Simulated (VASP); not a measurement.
## The defect V_Al1 in a supercell of Al5AgS8 (F-43m)

Wanted: what the defect V_Al1 costs in Al5AgS8 (F-43m) and how the lattice relaxes round it. The start is a computed cell from the Materials Project.

Calculated with VASP 6.6.1; PBEsol; plane waves and PAW (Al, Ag, S), in the first sound run; inputs show where later runs differ.

### 1. The host crystal

It takes space group F-43m (No. 216, cubic). The conventional cell has a = 10.184 Å, b = 10.184 Å, c = 10.184 Å, α = 90.00°, β = 90.00°, γ = 90.00°. Nearest to Al lie 6 S at 2.36 to 2.54 Å. Nearest to Al lie 4 S at 2.35 Å. Nearest to Ag lie 4 S at 2.42 Å. Nearest to S lie 3 Al at 2.36 Å and 1 Ag at 2.42 Å. S has 4 Al at 2.35 to 2.54 Å nearest. Farther neighbours and most contacts between anions are not listed.

### 2. The host at zero pressure

The later steps need the crystal at this functional's own lattice; a raised cutoff keeps the stress reliable while the cell changes.

Contents of INCAR:

```
SYSTEM = Al5AgS8
PREC = Normal
ENCUT = 350
EDIFF = 1E-05
NELM = 120
ISMEAR = 0
SIGMA = 0.05
LREAL = Auto
ALGO = Fast
GGA = PS
NBANDS = 51
LORBIT = 11
LWAVE = .FALSE.
LCHARG = .FALSE.
KPAR = 2
NCORE = 2
IBRION = 2
NSW = 40
ISIF = 3
EDIFFG = -0.03
POTIM = 0.4
```

Contents of POSCAR:

```
Al5AgS8
1.0
    0.0000000000      5.0919550000      5.0919550000
    5.0919550000      0.0000000000      5.0919550000
    5.0919550000      5.0919550000      0.0000000000
Al Ag S
5 1 8
Direct
    0.1181730000      0.1181730000      0.1181730000
    0.1181730000      0.1181730000      0.6454810000
    0.1181730000      0.6454810000      0.1181730000
    0.6454810000      0.1181730000      0.1181730000
    0.5000000000      0.5000000000      0.5000000000
    0.7500000000      0.7500000000      0.7500000000
    0.8870183300      0.8870183300      0.8870183300
    0.8870183300      0.8870183300      0.3389450000
    0.8870183300      0.3389450000      0.8870183300
    0.3389450000      0.8870183300      0.8870183300
    0.3665310000      0.3665310000      0.3665310000
    0.3665310000      0.3665310000      0.9004070000
    0.3665310000      0.9004070000      0.3665310000
    0.9004070000      0.3665310000      0.3665310000
```

Contents of KPOINTS:

```
Automatic mesh
0
Gamma
3 3 3
0 0 0
```

PAW data sets: Al, Ag and S (PBE family, release 64).

Command:

```
$ mpirun -np 4 vasp_std
```

What it wrote:

```text
[banner, memory and clock lines left out]
running    4 mpi-ranks, on    1 nodes
 distrk:  each k-point on    2 cores,    2 groups
 distr:  one band on    2 cores,    1 groups

 POSCAR found type information on POSCAR AlAgS
 POSCAR found :  3 types and      14 ions
|                                                                             |
|               ----> ADVICE to this user running VASP <----                  |
|                                                                             |
|     You enforced a specific xc type in the INCAR file but a different       |
|     [... a line on the potential file left out ...]
|     I HOPE YOU KNOW WHAT YOU ARE DOING!                                     |
|                                                                             |

 LDA part: xc-table for (Slater+PW92), standard interpolation
 POSCAR, INCAR and KPOINTS ok, starting setup
 FFT: planning ... GRIDC
 FFT: planning ... GRID_SOFT
 FFT: planning ... GRID
 WAVECAR not read
 entering main loop
       N       E                     dE             d eps       ncg     rms          rms(c)
DAV:   1     0.278320202279E+03    0.27832E+03   -0.24972E+04   408   0.914E+02
DAV:   2    -0.500756391752E+02   -0.32840E+03   -0.31374E+03   498   0.191E+02
DAV:   3    -0.749094092260E+02   -0.24834E+02   -0.24626E+02   488   0.554E+01
DAV:   4    -0.754400206149E+02   -0.53061E+00   -0.52949E+00   520   0.924E+00
DAV:   5    -0.754525797244E+02   -0.12559E-01   -0.12546E-01   512   0.137E+00    0.176E+01
RMM:   6    -0.728896363260E+02    0.25629E+01   -0.74001E+00   408   0.834E+00    0.130E+01
RMM:   7    -0.726531685352E+02    0.23647E+00   -0.28208E+00   408   0.513E+00    0.605E+00
RMM:   8    -0.726876768808E+02   -0.34508E-01   -0.65726E-01   408   0.257E+00    0.226E+00
RMM:   9    -0.726664256101E+02    0.21251E-01   -0.13943E-01   408   0.143E+00    0.763E-01
RMM:  10    -0.726661837114E+02    0.24190E-03   -0.19551E-02   408   0.584E-01    0.271E-01
RMM:  11    -0.726669039815E+02   -0.72027E-03   -0.73832E-03   410   0.306E-01    0.235E-01
RMM:  12    -0.726668423114E+02    0.61670E-04   -0.19457E-03   411   0.186E-01    0.788E-02
RMM:  13    -0.726668874355E+02   -0.45124E-04   -0.61779E-04   419   0.769E-02    0.263E-02
RMM:  14    -0.726668853632E+02    0.20722E-05   -0.12778E-04   401   0.396E-02    0.268E-02
RMM:  15    -0.726668867490E+02   -0.13858E-05   -0.28158E-05   282   0.186E-02
   1 F= -.72666887E+02 E0= -.72666887E+02  d E =-.726669E+02
 curvature:   0.00 expect dE= 0.000E+00 dE for cont linesearch  0.000E+00
 trial: gam= 0.00000 g(F)=  0.640E-02 g(S)=  0.171E+00 ort = 0.000E+00 (trialstep = 0.100E+01)
 search vector abs. value=  0.178E+00
 bond charge predicted
       N       E                     dE             d eps       ncg     rms          rms(c)
DAV:   1    -0.732829194236E+02   -0.61603E+00   -0.10053E+01   469   0.164E+01    0.552E+00
RMM:   2    -0.727837016846E+02    0.49922E+00   -0.17758E+00   408   0.562E+00    0.250E+00
RMM:   3    -0.727508094429E+02    0.32892E-01   -0.29018E-01   408   0.179E+00    0.775E-01
RMM:   4    -0.727465326684E+02    0.42768E-02   -0.64197E-02   408   0.907E-01    0.805E-01
RMM:   5    -0.727455723325E+02    0.96034E-03   -0.12402E-02   411   0.446E-01    0.325E-01
RMM:   6    -0.727455734512E+02   -0.11187E-05   -0.43555E-03   410   0.235E-01    0.135E-01
RMM:   7    -0.727456624941E+02   -0.89043E-04   -0.13004E-03   419   0.114E-01    0.886E-02
RMM:   8    -0.727456643573E+02   -0.18632E-05   -0.17248E-04   409   0.526E-02    0.318E-02
RMM:   9    -0.727456708163E+02   -0.64590E-05   -0.78892E-05   371   0.355E-02
   2 F= -.72745671E+02 E0= -.72745671E+02  d E =-.787841E-01
[...]
3 F= -.72747132E+02 E0= -.72747132E+02  d E =-.802455E-01
 curvature:  -0.45 expect dE=-0.487E-02 dE for cont linesearch -0.416E-05
 trial: gam= 0.06875 g(F)=  0.105E-01 g(S)=  0.427E-03 ort =-0.129E-02 (trialstep = 0.979E+00)
 search vector abs. value=  0.116E-01
 bond charge predicted
       N       E                     dE             d eps       ncg     rms          rms(c)
DAV:   1    -0.727509836410E+02   -0.38494E-02   -0.41272E-01   436   0.203E+00    0.508E-01
RMM:   2    -0.727525350612E+02   -0.15514E-02   -0.22742E-02   408   0.584E-01    0.207E-01
RMM:   3    -0.727526445628E+02   -0.10950E-03   -0.26341E-03   408   0.222E-01    0.127E-01
RMM:   4    -0.727526221706E+02    0.22392E-04   -0.56338E-04   406   0.948E-02    0.345E-02
RMM:   5    -0.727526290206E+02   -0.68499E-05   -0.97799E-05   397   0.420E-02
   4 F= -.72752629E+02 E0= -.72752629E+02  d E =-.549676E-02
 trial-energy change:   -0.005497  1 .order   -0.005494   -0.010609   -0.000378
 step:   1.0150(harm=  1.0150)  dis= 0.00531  next Energy=   -72.752633 (dE=-0.550E-02)
 reached required accuracy - stopping structural energy minimisation
```

Elapsed: 65 s, on 4 MPI ranks of AMD EPYC 7R43, shared host; peak memory 0.64 GiB; 4.2 min of CPU time.

The logs omit lines about the potential files and the build; timing stands in the text.

From OUTCAR (step 2):

```text
ion  position               nearest neighbor table
   1  0.118  0.118  0.118-   8 2.36   9 2.36  10 2.36  12 2.54  13 2.54  14 2.54
   2  0.118  0.118  0.645-   9 2.36  10 2.36   7 2.36  13 2.54  14 2.54  11 2.54
   3  0.118  0.645  0.118-   8 2.36  10 2.36   7 2.36  12 2.54  14 2.54  11 2.54
   4  0.645  0.118  0.118-   8 2.36   9 2.36   7 2.36  12 2.54  13 2.54  11 2.54
   5  0.500  0.500  0.500-  11 2.35  12 2.35  13 2.35  14 2.35
   6  0.750  0.750  0.750-   7 2.42   8 2.42   9 2.42  10 2.42
   7  0.887  0.887  0.887-   2 2.36   3 2.36   4 2.36   6 2.42
   8  0.887  0.887  0.339-   3 2.36   4 2.36   1 2.36   6 2.42
   9  0.887  0.339  0.887-   2 2.36   4 2.36   1 2.36   6 2.42
  10  0.339  0.887  0.887-   2 2.36   3 2.36   1 2.36   6 2.42
  11  0.367  0.367  0.367-   5 2.35   3 2.54   4 2.54   2 2.54
  12  0.367  0.367  0.900-   5 2.35   4 2.54   3 2.54   1 2.54
  13  0.367  0.900  0.367-   5 2.35   4 2.54   2 2.54   1 2.54
  14  0.900  0.367  0.367-   5 2.35   3 2.54   2 2.54   1 2.54

  LATTYP: Found a face centered cubic cell.
 ALAT       =    10.1839100000

 Subroutine GETGRP returns: Found 24 space group operations
 (whereof 24 operations were pure point group operations)

The static configuration has the point symmetry T_d .

 Found      4 irreducible k-points:

   k-points           NKPTS =      4   k-points in BZ     NKDIM =      4   number of bands    NBANDS=     51

   dimension x,y,z NGX =    36 NGY =   36 NGZ =   36
   dimension x,y,z NGXF=    72 NGYF=   72 NGZF=   72

   ENCUT  =  350.0 eV  25.72 Ry    5.07 a.u.  10.98 10.98 10.98*2*pi/ulx,y,z

   NELECT =      74.0000    total number of electrons

 k-points in reciprocal lattice and weights: Automatic mesh
   0.00000000  0.00000000  0.00000000       0.037
   0.33333333  0.00000000  0.00000000       0.296
   0.33333333  0.33333333  0.00000000       0.222
  -0.33333333  0.33333333  0.00000000       0.444

 average (electrostatic) potential at core
       1 -74.4034       2 -74.4034       3 -74.4034       4 -74.4034       5 -75.2316
       6 -72.2161       7 -85.0813       8 -85.0813       9 -85.0813      10 -85.0813
      11 -85.7010      12 -85.7010      13 -85.7010      14 -85.7010

 E-fermi :   5.8341

 k-point     1 :       0.0000    0.0000    0.0000
  band No.  band energies     occupation
    ...
     33       4.5171      2.00000
     34       4.5171      2.00000
     35       5.5449      2.00000
     36       5.5449      2.00000
     37       5.5449      2.00000
     38       6.9889      0.00000
     39       7.2882      0.00000
     40       7.2882      0.00000
     41       7.2882      0.00000
     42       8.3234      0.00000
    ...

 k-point     2 :       0.3333    0.0000    0.0000
  band No.  band energies     occupation
    ...
     33       4.2410      2.00000
     34       4.4676      2.00000
     35       4.4676      2.00000
     36       5.5307      2.00000
     37       5.5307      2.00000
     38       7.4943      0.00000
     39       8.0813      0.00000
     40       8.0813      0.00000
     41       8.5411      0.00000
     42       9.1027      0.00000
    ...

 k-point     3 :       0.3333    0.3333    0.0000
  band No.  band energies     occupation
    ...
     33       4.2248      2.00000
     34       4.2623      2.00000
     35       4.8531      2.00000
     36       5.3148      2.00000
     37       5.3148      2.00000
     38       8.0375      0.00000
     39       8.5545      0.00000
     40       8.7261      0.00000
     41       8.7261      0.00000
     42       9.4034      0.00000
    ...

  Total        0.1279854      0.1279854      0.1279854     -0.0000000      0.0000000     -0.0000000
  in kB        0.8038703      0.8038703      0.8038703     -0.0000000      0.0000000     -0.0000000
  external PRESSURE =       0.8038703 kB  Pullay stress =       0.0000000 kB

  energy-cutoff  :      350.00
  volume of cell :      255.08
      direct lattice vectors                 reciprocal lattice vectors
    -0.000000000  5.033672674  5.033672674    -0.099331052  0.099331052  0.099331052
     5.033672674 -0.000000000  5.033672674     0.099331052 -0.099331052  0.099331052
     5.033672674  5.033672674  0.000000000     0.099331052  0.099331052 -0.099331052

 POSITION                                       TOTAL-FORCE (eV/Angst)
 -----------------------------------------------------------------------------------
      1.19324      1.19324      1.19324         0.010225      0.010225      0.010225
      3.84043      3.84043      1.19324        -0.010225     -0.010225      0.010225
      3.84043      1.19324      3.84043        -0.010225      0.010225     -0.010225
      1.19324      3.84043      3.84043         0.010225     -0.010225     -0.010225
      5.03367      5.03367      5.03367        -0.000000      0.000000     -0.000000
      7.55051      7.55051      7.55051        -0.000000      0.000000     -0.000000
      8.92098      8.92098      8.92098        -0.001512     -0.001512     -0.001512
      6.18004      6.18004      8.92098         0.001512      0.001512     -0.001512
      6.18004      8.92098      6.18004         0.001512     -0.001512      0.001512
      8.92098      6.18004      6.18004        -0.001512      0.001512      0.001512
      3.68868      3.68868      3.68868        -0.000072     -0.000072     -0.000072
      6.37866      6.37866      3.68868         0.000072      0.000072     -0.000072
      6.37866      3.68868      6.37866         0.000072     -0.000072      0.000072
      3.68868      6.37866      6.37866        -0.000072      0.000072      0.000072
 -----------------------------------------------------------------------------------
    total drift:                                0.000063      0.000063      0.000062

  FREE ENERGIE OF THE ION-ELECTRON SYSTEM (eV)
  ---------------------------------------------------
  free  energy   TOTEN  =       -72.7526290206 eV

  energy  without entropy=      -72.7526290206  energy(sigma->0) =      -72.75262902

 reached required accuracy - stopping structural energy minimisation

 total charge
# of ion       s       p       d       tot
------------------------------------------
    1        0.340   0.344   0.000   0.684
    2        0.340   0.344   0.000   0.684
    3        0.340   0.344   0.000   0.684
    4        0.340   0.344   0.000   0.684
    5        0.367   0.331   0.000   0.698
    6        0.396   0.441   9.212  10.048
    7        1.316   2.467   0.000   3.784
    8        1.316   2.467   0.000   3.784
    9        1.316   2.467   0.000   3.784
   10        1.316   2.467   0.000   3.784
   11        1.316   2.428   0.000   3.744
   12        1.316   2.428   0.000   3.744
   13        1.316   2.428   0.000   3.744
   14        1.316   2.428   0.000   3.744
--------------------------------------------------
tot         12.654  21.730   9.212  43.595

[... 1 further part left out ...]
```

CONTCAR:

```
Al5AgS8
   1.00000000000000
    -0.0000000000000000    5.0336726739589395    5.0336726739589395
     5.0336726739589395   -0.0000000000000000    5.0336726739589395
     5.0336726739589395    5.0336726739589395    0.0000000000000000
  Al              Ag              S
     5     1     8
Direct
     0.1185261051309440    0.1185261051309440    0.1185261051309440
     0.1185261051309440    0.1185261051309440    0.6444216846071608
     0.1185261051309440    0.6444216846071608    0.1185261051309440
     0.6444216846071608    0.1185261051309440    0.1185261051309440
     0.5000000000000000    0.5000000000000000    0.5000000000000000
     0.7500000000000000    0.7500000000000000    0.7500000000000000
     0.8861298345509442    0.8861298345509442    0.8861298345509442
     0.8861298345509442    0.8861298345509442    0.3416104863471597
     0.8861298345509442    0.3416104863471597    0.8861298345509442
     0.3416104863471597    0.8861298345509442    0.8861298345509442
     0.3664006408725622    0.3664006408725622    0.3664006408725622
     0.3664006408725622    0.3664006408725622    0.9007980773823204
     0.3664006408725622    0.9007980773823204    0.3664006408725622
     0.9007980773823204    0.3664006408725622    0.3664006408725622
```

The gap is read on the k-mesh alone, so it is an upper bound where the band edges lie off the mesh. The PAW data sets were made with PBE, which is usual practice but a small mismatch for other functionals. The run keeps the 24 symmetry operations of its start, so it cannot find a distortion of lower symmetry.

Relaxation path:

```tsv
step	energy less that of the first step (eV)	largest force (eV/Å)	pressure (GPa)	volume (Å³)
1	0.0000	0.1946	-2.76	264.05
2	-0.0788	0.2277	0.48	254.24
3	-0.0802	0.2213	0.14	255.26
4	-0.0857	0.0177	0.08	255.09
```

```tsv
conventional cell, symmetrised	before	after	change
a (Å)	10.184	10.067	-1.1 %
b (Å)	10.184	10.067	-1.1 %
c (Å)	10.184	10.067	-1.1 %
volume (Å³/atom)	18.86	18.22	-3.4 %
```

The atoms that moved most (Å, as changes of fractional coordinates times the final cell):

```tsv
atom	dx	dy	dz	length
S7	-0.009	-0.009	-0.009	0.015
S10	-0.009	0.009	0.009	0.015
S9	0.009	-0.009	0.009	0.015
S8	0.009	0.009	-0.009	0.015
Al1	0.004	0.004	0.004	0.006
Al3	-0.004	0.004	-0.004	0.006
Al4	0.004	-0.004	-0.004	0.006
Al2	-0.004	-0.004	0.004	0.006
```

The relaxed structure:

```cif
data_structure
_symmetry_space_group_name_H-M 'P 1'
_symmetry_Int_Tables_number 1
_cell_length_a 7.1187
_cell_length_b 7.1187
_cell_length_c 7.1187
_cell_angle_alpha 60.000
_cell_angle_beta 60.000
_cell_angle_gamma 60.000
_cell_volume 255.08
loop_
_atom_site_label
_atom_site_type_symbol
_atom_site_fract_x
_atom_site_fract_y
_atom_site_fract_z
_atom_site_occupancy
Al1 Al 0.11853 0.11853 0.11853 1
Al2 Al 0.11853 0.11853 0.64442 1
Al3 Al 0.11853 0.64442 0.11853 1
Al4 Al 0.64442 0.11853 0.11853 1
Al5 Al 0.50000 0.50000 0.50000 1
Ag6 Ag 0.75000 0.75000 0.75000 1
S7 S 0.88613 0.88613 0.88613 1
S8 S 0.88613 0.88613 0.34161 1
S9 S 0.88613 0.34161 0.88613 1
S10 S 0.34161 0.88613 0.88613 1
S11 S 0.36640 0.36640 0.36640 1
S12 S 0.36640 0.36640 0.90080 1
S13 S 0.36640 0.90080 0.36640 1
S14 S 0.90080 0.36640 0.36640 1
```

A gap read on the k-mesh alone can miss the band edges.

This step gave:

- electronic cycles: 35
- electrons: 74
- free energy (TOTEN): -72.7526 eV
- Fermi energy: 5.834 eV
- labelled metallic, from the levels on this mesh: no
- gap on the k-mesh: 1.444 eV
- least direct gap on the k-mesh: 1.444 eV

The run ended after 4 ionic steps, 0.086 eV below its first step, once forces and stress met EDIFFG = -0.03.

[end of part 1 of 7]

[Lines on the potential files, build, host, timing and source positions are cut from VASP's logs without a mark.]

[Logs are printed without paths, hosts, clocks, repeated set-up lines and the standing remarks that a program may print on its own settings, such as how far it seeks lower states.]

[Hosts, paths, dates, database ids (printed as entryN), source tags and the programs' standing remarks are cut or masked in the printed files.]

[In band tables of VASP the shares of atoms and orbitals are scaled to a sum of 1 inside the atoms' spheres.]

[Runs that stopped without an error message from VASP are left out.]
